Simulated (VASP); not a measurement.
Computed with PBE GGA, VASP's PBE PAW potentials (set 64) (plane waves; VASP).

VASP ran on this input.

**INCAR**
```
SYSTEM  =  ZnS
PREC  =  Accurate; ENCUT  =  480; LREAL  =  F
LASPH  =  T
EDIFF  =  1E-7; NELM  =  100; ALGO  =  Normal
LMAXMIX  =  4
ISMEAR  =  0; SIGMA  =  0.05
GGA  =  PE
IBRION  =  2; NSW  =  30; ISIF  =  2
EDIFFG  =  -0.01
LWAVE  =  F; LCHARG  =  F
```

**KPOINTS**
```
Automatic mesh
0
Gamma
8 8 8
0 0 0
```

POSCAR:
```
ZnS
1.0
  0.0000000000   2.7205248769   2.6389091306
  2.7205248769   0.0000000000   2.6389091306
  2.7205248769   2.7205248769   0.0000000000
Zn S
1 1
Cartesian
  0.0000000000   0.0000000000   0.0000000000
  1.3602624384   1.3602624384   1.3194545653
```

POTCAR, in this order: Zn S (PBE.64 set). Program: vasp_std.

Q: Estimate the energy per atom (σ→0), pressure, band gap (on the k-mesh).

A: 
| Item | Result |
|---|---|
| energy per atom (σ→0) | -3.419 eV/atom |
| band gap (on the k-mesh) | 2.09 eV |
| pressure | 2.49 GPa |

**OSZICAR**
```
...
DAV:   8    -0.683813698500E+01    0.52745E-03   -0.55731E-03  1804   0.758E-01    0.820E-01
DAV:   9    -0.683840042007E+01   -0.26344E-03   -0.12161E-03  1727   0.325E-01    0.118E-01
DAV:  10    -0.683853902434E+01   -0.13860E-03   -0.12872E-04  1749   0.121E-01    0.551E-02
DAV:  11    -0.683855906840E+01   -0.20044E-04   -0.28539E-05  1714   0.644E-02    0.601E-03
DAV:  12    -0.683855998594E+01   -0.91754E-06   -0.29199E-06  1877   0.175E-02    0.326E-03
DAV:  13    -0.683855981260E+01    0.17334E-06   -0.33151E-07  1800   0.110E-02    0.764E-04
DAV:  14    -0.683855978765E+01    0.24952E-07   -0.77649E-08  1173   0.246E-03
   1 F= -.68385598E+01 E0= -.68385598E+01  d E =-.683856E+01
```

The compound is ZnS in the zinc blende structure. This cell was strained or had an atom moved on purpose.
